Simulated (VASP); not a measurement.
# Li2Pt (P-3m1) in VASP: further runs

Runs on Li2Pt. Level: PBEsol. Tasks: single point.

All numbers are computed with VASP 6.6.1; they aren't measurements. Logs are shortened: lines on timing, memory, paths and dates and some standing lists are left out, and cuts for length are marked.

## 1. The cell of the first run

The structure is trigonal, space group P-3m1 (No. 164). Conventional cell: a = 2.601 Å, b = 2.601 Å, c = 5.707 Å, α = 90.00°, β = 90.00°, γ = 120.00°. Within 3.2 Å of Pt (site symmetry -3m) lie 6 Li at 2.41 Å and 6 Pt at 2.60 Å. Li (site symmetry 3m) has 3 Pt at 2.41 Å and 9 Li at 2.45 to 2.60 Å within 3.2 Å.

## 2. Single point, PBEsol

Contents of INCAR:

```
SYSTEM = Li2Pt
  PREC = Accurate
  ENCUT = 520
  EDIFF = 1E-7
  ISMEAR = -1
  SIGMA = 0.1
  LREAL = .FALSE.
  LASPH = .TRUE.
  NELM = 60
  ALGO = Normal
  ISIF = 2
  LWAVE = .FALSE.
  LCHARG = .FALSE.
  GGA = PS
  NBANDS = 15
```

Contents of KPOINTS:

```
Automatic mesh
0
G
  9 9 5
  0 0 0
```

Contents of POSCAR:

```
Li2Pt
1.0
    2.6007750349      0.0000000000      0.0000000000
   -1.3003875174      2.2523372497      0.0000000000
    0.0000000000      0.0000000000      5.7068835497
Pt Li
1 2
Direct
    0.0000000000      0.0000000000      0.0000000000
    0.3333333333      0.6666666667      0.3306469535
    0.6666666667      0.3333333333      0.6693530465
```

Potentials or basis: VASP PAW PBE potentials, release 64 (Pt, Li_sv).

On the command line:

```bash
$ cat potpaw_PBE.64/Pt/POTCAR potpaw_PBE.64/Li_sv/POTCAR > POTCAR
$ mpirun -np 1 vasp_std > vasp.out
```

OUTCAR:

```text
SYSTEM = Li2Pt
   PREC = Accurate
   ENCUT = 520
   EDIFF = 1E-7
   ISMEAR = -1
   LREAL = .FALSE.
   LASPH = .TRUE.
   NELM = 60
   ISIF = 2
   GGA = PS

 ion  position               nearest neighbor table
   1  0.000  0.000  0.000-   2 2.41   3 2.41   2 2.41   3 2.41   3 2.41   2 2.41
   2  0.333  0.667  0.331-   1 2.41   1 2.41   1 2.41   3 2.45   3 2.45   3 2.45
   3  0.667  0.333  0.669-   1 2.41   1 2.41   1 2.41   2 2.45   2 2.45   2 2.45

  LATTYP: Found a hexagonal cell.
 ALAT       =     2.6007750349
 C/A-ratio  =     2.1943011114

  Lattice vectors:

 A1 = (   2.6007750349,   0.0000000000,   0.0000000000)
 A2 = (  -1.3003875174,   2.2523372497,   0.0000000000)
 A3 = (   0.0000000000,   0.0000000000,   5.7068835497)

Analysis of symmetry for initial positions (statically):
=====================================================================
 Subroutine PRICEL returns:
 Original cell was already a primitive cell.

 Routine SETGRP: Setting up the symmetry group for a
 hexagonal supercell.

 Subroutine GETGRP returns: Found 12 space group operations
 (whereof 12 operations were pure point group operations)
 out of a pool of 24 trial point group operations.

The static configuration has the point symmetry D_3d.

Analysis of symmetry for dynamics (positions and initial velocities):
=====================================================================
 Subroutine PRICEL returns:
 Original cell was already a primitive cell.

 Routine SETGRP: Setting up the symmetry group for a
 hexagonal supercell.

 Subroutine GETGRP returns: Found 12 space group operations
 (whereof 12 operations were pure point group operations)
 out of a pool of 24 trial point group operations.

The dynamic configuration has the point symmetry D_3d.

 Subroutine INISYM returns: Found 12 space group operations
 (whereof 12 operations are pure point group operations),
 and found     1 'primitive' translations

----------------------------------------------------------------------------------------

                                     Primitive cell

  volume of cell :      33.4299

  direct lattice vectors                    reciprocal lattice vectors
     2.600775035  0.000000000  0.000000000     0.384500769  0.221991622  0.000000000
    -1.300387517  2.252337250  0.000000000     0.000000000  0.443983245  0.000000000
     0.000000000  0.000000000  5.706883550     0.000000000  0.000000000  0.175226985

  length of vectors
     2.600775035  2.600775035  5.706883550     0.443983245  0.443983245  0.175226985

  position of ions in fractional coordinates (direct lattice)
     0.000000000  0.000000000  0.000000000
     0.333333333  0.666666667  0.330646954
     0.666666667  0.333333333  0.669353046

  ion indices of the primitive-cell ions
   primitive index   ion index
                 1           1
                 2           2
                 3           3

----------------------------------------------------------------------------------------

 KPOINTS: Automatic mesh

Automatic generation of k-mesh.
 Grid dimensions read from file:
 generate k-points for:    9    9    5

 Generating k-lattice:

  Cartesian coordinates                     Fractional coordinates (reciprocal lattice)
     0.042722308  0.024665736  0.000000000     0.111111111  0.000000000  0.000000000
     0.000000000  0.049331472  0.000000000     0.000000000  0.111111111  0.000000000
     0.000000000  0.000000000  0.035045397     0.000000000  0.000000000  0.200000000

  Length of vectors
     0.049331472  0.049331472  0.035045397

  Shift w.r.t. Gamma in fractional coordinates (k-lattice)
     0.000000000  0.000000000  0.000000000

 Subroutine IBZKPT returns following result:
 ===========================================

 Found     50 irreducible k-points:

 Following reciprocal coordinates:
            Coordinates               Weight
  0.000000  0.000000  0.000000      1.000000
  0.111111 -0.000000  0.000000      6.000000
  0.222222 -0.000000  0.000000      6.000000
  0.333333 -0.000000  0.000000      6.000000
  0.444444 -0.000000  0.000000      6.000000
  0.111111  0.111111  0.000000      6.000000
[... 16 lines left out ...]
  0.222222  0.111111  0.200000     12.000000
 -0.111111  0.333333  0.200000     12.000000
 [... further k-points ...]
   k-points           NKPTS =     50   k-points in BZ     NKDIM =     50   number of bands    NBANDS=     15
   number of dos      NEDOS =    301   number of ions     NIONS =      3
   total plane-waves  NPLWV =  16800
   dimension x,y,z NGX =    20 NGY =   20 NGZ =   42
   dimension x,y,z NGXF=    40 NGYF=   40 NGZF=   84
   ions per type =               1   2
   NGX,Y,Z   is equivalent  to a cutoff of  12.78, 12.78, 12.23 a.u.
   NGXF,Y,Z  is equivalent  to a cutoff of  25.57, 25.57, 24.47 a.u.
 SYSTEM =  Li2Pt
   PREC   = accura    normal or accurate (medium, high low for compatibility)
   ISTART =      0    job   : 0-new  1-cont  2-samecut
   ICHARG =      2    charge: 1-file 2-atom 10-const
   ISPIN  =      1    spin polarized calculation?
   LNONCOLLINEAR =      F non collinear calculations
   LSORBIT =      F    spin-orbit coupling
   LASPH  =      T    aspherical Exc in radial PAW
   ENCUT  =  520.0 eV  38.22 Ry    6.18 a.u.   4.84  4.84 10.61*2*pi/ulx,y,z
   NELM   =     60;   NELMIN=  2; NELMDL= -5     # of ELM steps
   EDIFF  = 0.1E-06   stopping-criterion for ELM
   LREAL  =      F    real-space projection
   EDIFFG = 0.1E-05   stopping-criterion for IOM
   NSW    =      0    number of steps for IOM
   IBRION =     -1    ionic relax: 0-MD 1-quasi-New 2-CG
   NFREE  =      0    steps in history (QN), initial steepest desc. (CG)
   ISIF   =      2    stress and relaxation
   ISYM   =      2    0-nonsym 1-usesym 2-fastsym
   POTIM  = 0.5000    time-step for ionic-motion
   TEBEG  =    0.0;   TEEND  =   0.0 temperature during run
   PSTRESS=    0.0 pullay stress
   NELECT =      16.0000    total number of electrons
   NUPDOWN=      -1.0000    fix difference up-down
   EMIN   =  10.00;   EMAX   =-10.00  energy-range for DOS
   EFERMI =   0.00;   METHOD = LEGACY
   ISMEAR =    -1;   SIGMA  =   0.10  broadening in eV -4-tet -1-fermi 0-gaus
   EFERMI_NEDOS =   21; number of points for ismear=-14 and -15
   IALGO  =     38    algorithm
   IMIX   =      4    mixing-type and parameters
     AMIX     =   0.40;   BMIX     =  1.00
     AMIX_MAG =   1.60;   BMIX_MAG =  1.00
  volume/ion in A,a.u.               =      11.14        75.20
  Fermi-wavevector in a.u.,A,eV,Ry     =   1.280569  2.419925 22.311619  1.639858
  Thomas-Fermi vector in A             =   2.412990
   LORBIT       =      0    0 simple, 1 ext, 2 COOP (PROOUT), +10 PAW based schemes
   GGA     = PS    functional components
   LHFCALC =     F    Hartree Fock is set to
   AEXX    =    0.0000 exact exchange contribution
   IVDW    =     0    specifies the selected vdW correction
   LEPSILON=     F    determine dielectric tensor
   LRPA    =     F    only Hartree local field effects (RPA)
 non-spin polarized calculation
  energy-cutoff  :      520.00
  volume of cell :       33.43
 maximum number of plane-waves:       915
   NGX =  9   NGY =  9   NGZ = 21

 number of electron      16.0000001 magnetization

 Free energy of the ion-electron system (eV)
  ---------------------------------------------------
  ext. energy  EPLUGINS =         0.00000000
  ---------------------------------------------------
  free energy    TOTEN  =       -11.25327723 eV

  energy without entropy =      -11.23408959  energy(sigma->0) =      -11.24368341

 E-fermi :   7.3971     XC(G=0): -11.1056

 val. band max:        7.3537471082   @ k =   0.1111  -0.0000   0.0000
 cond. band min:       7.4113477044   @ k =  -0.1111   0.4444   0.2000
 fundamental gap:      0.0576005962
 Fermi energy:         7.3970774736

 k-point     1 :       0.0000    0.0000    0.0000
  band No.  band energies     occupation
      1     -37.7067      2.00000
      2     -37.5980      2.00000
      3      -2.3629      2.00000
      4       1.9228      2.00000
      5       3.0484      2.00000
      6       3.0484      2.00000
      7       5.6989      2.00000
      8       5.7159      2.00000
      9       6.0808      2.00000
     10       6.0808      2.00000
     11      17.6619      0.00000
     12      21.7384      0.00000
     13      22.9494      0.00000
     14      25.0753      0.00000
     15      25.0759      0.00000

 k-point     2 :       0.1111   -0.0000    0.0000
  band No.  band energies     occupation
      1     -37.6941      2.00000
      2     -37.5918      2.00000
      3      -1.8020      2.00000
      4       2.0698      2.00000
      5       2.7338      2.00000
      6       3.4795      2.00000
      7       4.3157      2.00000
      8       5.9524      2.00000
      9       5.9688      2.00000
     10       7.3537      1.21332
     11      17.9544      0.00000
     12      21.5507      0.00000
     13      22.4084      0.00000
     14      23.0207      0.00000
     15      23.8565      0.00000

 k-point     3 :       0.2222   -0.0000    0.0000
  band No.  band energies     occupation
      1     -37.6615      2.00000
      2     -37.5772      2.00000
      3      -0.5321      2.00000
      4       2.2062      2.00000
      5       2.6899      2.00000
      6       2.9332      2.00000
      7       4.6845      2.00000
      8       5.6419      2.00000
      9       6.7020      1.99809
     10       8.4829      0.00004
     11      17.4593      0.00000
     12      20.2823      0.00000
     13      20.8482      0.00000
     14      20.9870      0.00000
     15      22.7452      0.00000
[... 343 lines left out ...]
 k-point    23 :       0.2222    0.1111    0.2000
  band No.  band energies     occupation
      1     -37.6348      2.00000
      2     -37.5677      2.00000
      3       0.3682      2.00000
      4       2.1623      2.00000
      5       2.2819      2.00000
      6       3.0044      2.00000
      7       5.1339      2.00000
      8       6.2124      1.99999
      9       6.8136      1.99417
     10       9.9412      0.00000
     11      16.3958      0.00000
     12      17.5210      0.00000
     13      19.2900      0.00000
     14      21.2742      0.00000
     15      21.8868      0.00000

 k-point    24 :      -0.1111    0.3333    0.2000
  band No.  band energies     occupation
      1     -37.6353      2.00000
      2     -37.5672      2.00000
      3       0.3770      2.00000
      4       2.1400      2.00000
      5       2.2892      2.00000
      6       3.0170      2.00000
      7       5.1180      2.00000
      8       6.1836      1.99999
      9       6.6824      1.99843
     10      10.4798      0.00000
     11      15.5603      0.00000
     12      17.3755      0.00000
     13      19.8567      0.00000
     14      20.5545      0.00000
     15      22.5247      0.00000

 [... further k-points ...]
[... 5 lines left out ...]
  --------------------------------------------------------------------------------------
  -------------------------------------------------------------------------------------
  Total        6.2390637      6.2390637      6.3205923      0.0000000      0.0000000      0.0000000
  in kB      299.0162476    299.0162475    302.9236225      0.0000000      0.0000000      0.0000000
  external PRESSURE =     300.3187058 kB  Pullay stress =       0.0000000 kB

 VOLUME and BASIS-vectors are now :
 -----------------------------------------------------------------------------
  energy-cutoff  :      520.00
  volume of cell :       33.43
      direct lattice vectors                 reciprocal lattice vectors
     2.600775035  0.000000000  0.000000000     0.384500769  0.221991622  0.000000000
    -1.300387517  2.252337250  0.000000000     0.000000000  0.443983245  0.000000000
     0.000000000  0.000000000  5.706883550     0.000000000  0.000000000  0.175226985

 POSITION                                       TOTAL-FORCE (eV/Angst)
 -----------------------------------------------------------------------------------
      0.00000      0.00000      0.00000         0.000000      0.000000      0.000000
     -0.00000      1.50156      1.88696         0.000000     -0.000000      0.025294
      1.30039      0.75078      3.81992        -0.000000      0.000000     -0.025294
 -----------------------------------------------------------------------------------
    total drift:                               -0.000000      0.000000     -0.000000

  FREE ENERGIE OF THE ION-ELECTRON SYSTEM (eV)
  ---------------------------------------------------
  free  energy   TOTEN  =       -11.2532772283 eV

  energy  without entropy=      -11.2340895940  energy(sigma->0) =      -11.24368341
```

Run time: 12 s. Hardware: 1 thread of Intel Xeon 6975P-C (Granite Rapids), shared host; peak memory 0.15 GiB.

Results:

```
Free energy            : -11.2533 eV
Largest force          : 0.025 eV/Å
Band gap on the k mesh : zero (bands 8 and 9 overlap by 4.47 eV)
```

Forces on the atoms (eV/Å):
```
Pt   0.000  0.000  0.000
Li   0.000  0.000  0.025
Li   0.000  0.000 -0.025
```

Levels at points of the mesh, in eV from the Fermi level:
```
           k point  band 4  band 5  band 6  band 7  band 8  band 9  band 10  band 11  band 12  band 13
(0.00, 0.00, 0.00)   -5.47   -4.35   -4.35   -1.70   -1.68   -1.32    -1.32    10.26    14.34    15.55
```

Caveat: the cutoff is under 1.25 times the usual one of these potentials, so pressure, stress and relaxed cells hold a basis-set (Pulay) error; the PAW data sets were made with another functional, which shifts forces and pressure a little; spin-orbit coupling is left out, which moves the levels of the heavy elements.

## 3. Single point, PBEsol

This run uses another cell than the first one, of 11.91 Å³/atom.

Contents of INCAR:

```
ALGO     = Normal         # electronic algorithm
EDIFF    = 1E-7           # SCF threshold, eV
ENCUT    = 520            # plane-wave cutoff, eV
GGA      = PS             # functional
ISIF     = 2              # what is computed and relaxed
ISMEAR   = -1             # smearing method
LASPH    = T              # aspherical terms in the spheres
LCHARG   = F              # write CHGCAR
LREAL    = F              # projectors in reciprocal space
LWAVE    = F              # write WAVECAR
NBANDS   = 15             # bands
NELM     = 60             # most SCF steps
PREC     = Accurate       # precision mode
SIGMA    = 0.1            # smearing width, eV
```

Contents of KPOINTS:

```
k-points
0
Gamma
  9 9 5
```

Contents of POSCAR:

```
Li2Pt
1.0
    2.6300049461      0.0000000000      0.0000000000
   -1.3150024730      2.2776510954      0.0000000000
    0.0000000000      0.0000000000      5.9645796450
Pt Li
1 2
Direct
    0.0000000000      0.0000000000      0.0000000000
    0.3333333333      0.6666666667      0.3251279566
    0.6666666667      0.3333333333      0.6748720434
```

Potentials or basis: VASP PAW PBE potentials, release 64 (Pt, Li_sv).

On the command line:

```bash
$ cat potpaw_PBE.64/Pt/POTCAR potpaw_PBE.64/Li_sv/POTCAR > POTCAR
$ mpirun -np 1 vasp_std > vasp.out
```

Run time: 13 s. Hardware: 1 thread of Intel Xeon 6975P-C (Granite Rapids), shared host; peak memory 0.16 GiB.

Results (log left out):

| Quantity | Value |
| --- | --- |
| Free energy | -11.6132 eV |
| Largest force | 0.010 eV/Å |
| Band gap on the k mesh | zero (bands 8 and 9 overlap by 4.42 eV) |

Forces in eV/Å, atoms in the order of the input:
```
Pt   0.000  0.000  0.000
Li   0.000  0.000  0.010
Li   0.000  0.000 -0.010
```

Levels at points of the mesh, in eV from the Fermi level:
```tsv
k point	band 4	band 5	band 6	band 7	band 8	band 9	band 10	band 11	band 12	band 13
(0.00, 0.00, 0.00)	-5.23	-4.09	-4.09	-1.83	-1.72	-1.22	-1.22	9.30	13.11	15.62
```

Caveat: the cutoff is under 1.25 times the usual one of these potentials, so pressure, stress and relaxed cells hold a basis-set (Pulay) error; the PAW data sets were made with another functional, which shifts forces and pressure a little; spin-orbit coupling is left out, which moves the levels of the heavy elements.
